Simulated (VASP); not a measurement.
# LaBr2 in VASP: a series of runs, part 2 of 2

VASP 6.6.1. Earlier steps stand in the parts before.

**3. Relaxation of cell and atoms, PBEsol**

This run uses another cell than the first one, of 32.13 Å³/atom.

Contents of INCAR:

```
PREC = Accurate
ENCUT = 600
EDIFF = 1E-6
ISMEAR = 1
SIGMA = 0.0327
LREAL = F
LASPH = T
NELM = 80
ALGO = Normal
ISIF = 3
LWAVE = F
LCHARG = F
GGA = PS
IBRION = 2
NSW = 60
EDIFFG = -0.01
```

Contents of KPOINTS:

```
Automatic mesh
0
Gamma
  6 6 6
```

Contents of POSCAR:

```
LaBr2
1.0
    2.5107280000      4.3487090000      0.0000000000
   -2.5107280000      4.3487090000      0.0000000000
    0.0000000000      0.0000000000      4.4135660000
La Br
1 2
Direct
    0.0000000000      0.0000000000      0.0000000000
    0.3333000000      0.3334000000      0.5000000000
    0.6666000000      0.6667000000      0.5000000000
```

Potentials or basis: VASP PAW PBE potentials, release 64 (La, Br).

Started as:

```bash
cat potpaw_PBE.64/La/POTCAR potpaw_PBE.64/Br/POTCAR > POTCAR
mpirun -np 1 vasp_std > vasp.out
```

OUTCAR:

```text
PREC = Accurate
   ENCUT = 600
   EDIFF = 1E-6
   ISMEAR = 1
   LREAL = F
   LASPH = T
   NELM = 80
   ISIF = 3
   GGA = PS
   IBRION = 2
   NSW = 60
   EDIFFG = -0.01

 ion  position               nearest neighbor table
   1  0.000  0.000  0.000-
   2  0.333  0.333  0.500-
   3  0.667  0.667  0.500-

  LATTYP: Found a hexagonal cell.
 ALAT       =     5.0214564677
 C/A-ratio  =     0.8789414044

  Lattice vectors:

 A1 = (   2.5107280000,  -4.3487090000,   0.0000000000)
 A2 = (   2.5107280000,   4.3487090000,   0.0000000000)
 A3 = (   0.0000000000,   0.0000000000,   4.4135660000)

Analysis of symmetry for initial positions (statically):
=====================================================================
[... 400 lines left out ...]
  ---------------------------------------------------
  ext. energy  EPLUGINS =         0.00000000
  ---------------------------------------------------
  free energy    TOTEN  =       -12.95945472 eV

  energy without entropy =      -12.95983331  energy(sigma->0) =      -12.95958092

 E-fermi :   7.1719     XC(G=0):  -9.8679

 val. band max:        7.1494433261   @ k =   0.3333   0.0000   0.1667
 cond. band min:       7.2170562221   @ k =   0.0000   0.0000   0.5000
 fundamental gap:      0.0676128960
 Fermi energy:         7.1719254299

 k-point     1 :       0.0000    0.0000    0.0000
  band No.  band energies     occupation
      1     -26.7844      2.00000
      2     -10.5900      2.00000
      3     -10.5899      2.00000
      4     -10.3011      2.00000
      5      -9.5899      2.00000
      6      -8.5057      2.00000
[... 433 lines left out ...]
      3     -10.6371      2.00000
      4      -9.9554      2.00000
      5      -9.2706      2.00000
      6      -9.0151      2.00000
[... 8 lines left out ...]
     15       7.9893      0.00000
     16       8.0873      0.00000

 [... further k-points ...]
[... 5 lines left out ...]
  --------------------------------------------------------------------------------------
  -------------------------------------------------------------------------------------
  Total       -0.0078255     -0.0067709      0.0100442      0.0000000      0.0000000      0.0000000
  in kB       -0.1537348     -0.1330170      0.1973212      0.0000000      0.0000000      0.0000000
  external PRESSURE =      -0.0298102 kB  Pullay stress =       0.0000000 kB
[... 18 lines left out ...]
  FREE ENERGIE OF THE ION-ELECTRON SYSTEM (eV)
  ---------------------------------------------------
  free  energy   TOTEN  =       -12.9594547200 eV

  energy  without entropy=      -12.9598333120  energy(sigma->0) =      -12.95958092

 reached required accuracy - stopping structural energy minimisation
```

Wall time 9.4 min (1 thread of Intel Xeon Platinum 8259CL at 2.50GHz (Skylake/Cascade Lake), shared host); peak memory 0.33 GiB.

What came out:

* Free energy: -12.9595 eV
* Relaxed volume: 27.19 Å³/atom
* Relaxed cell: a = 5.196 Å, b = 5.196 Å, c = 3.488 Å, α = 90.00°, β = 90.00°, γ = 59.99°
* Space group after relaxing (to 0.1 Å): P6/mmm (No. 191)
* Energy gained by relaxing: 491.6 meV/atom
* Ionic steps: 7
* Pressure after relaxing: 0.0 GPa
* Band gap on the k mesh: zero (an odd number of electrons rules out a gap without spin polarisation)

The path:
```
step  energy change (eV)  largest force (eV/Å)  pressure (GPa)  volume (Å³)
   1              0.0000                0.0020           -2.77        96.38
   2             -1.2532                0.0008           -2.75        87.83
   3             -1.4592                0.0015           -1.47        84.33
   4             -1.4668                0.0017           -0.97        83.40
   5             -1.4668                0.0016           -1.15        83.69
   6             -1.4746                0.0012            0.27        81.10
   7             -1.4749                0.0013            0.00        81.56
```

Final structure:
```
CELL_PARAMETERS angstrom
2.59772 4.50033 0.00000
-2.59772 4.50033 0.00000
0.00000 0.00000 3.48808
ATOMIC_POSITIONS crystal
La 0.00001 0.99999 0.00000
Br 0.33329 0.33339 0.50000
Br 0.66661 0.66671 0.50000
```

Levels at points of the mesh, in eV from the Fermi level:
| k point | band 9 | band 10 | band 11 | band 12 | band 13 | band 14 | band 15 | band 16 |
| --- | --- | --- | --- | --- | --- | --- | --- | --- |
| (0.00, 0.00, 0.00) | -3.70 | -3.32 | -3.32 | -2.23 | -1.29 | 0.89 | 0.91 | 0.92 |
| (0.50, 0.00, 0.00) | -3.54 | -3.47 | -2.98 | -2.83 | -0.89 | 0.74 | 0.74 | 0.95 |
| (0.50, 0.50, 0.00) | -3.54 | -3.47 | -2.98 | -2.83 | -0.89 | 0.74 | 0.74 | 0.94 |
| (0.00, 0.00, 0.50) | -5.86 | -4.76 | -4.06 | -4.06 | 0.05 | 0.05 | 0.91 | 0.94 |
| (0.50, 0.00, 0.50) | -5.89 | -5.14 | -3.37 | -2.24 | 0.78 | 0.87 | 0.87 | 0.93 |
| (0.50, 0.50, 0.50) | -5.89 | -5.14 | -3.37 | -2.25 | 0.78 | 0.87 | 0.87 | 0.93 |

Caveat: the volume moved by over 15 % at a fixed basis, so the end points are rough; the PAW data sets were made with another functional, which shifts forces and pressure a little; spin-orbit coupling is left out, which moves the levels of the heavy elements; an odd number of electrons without spin polarisation forces a metal; a magnetic or distorted state may lie lower.

The gap in the log of VASP goes by the Fermi energy; the results here count the filled bands.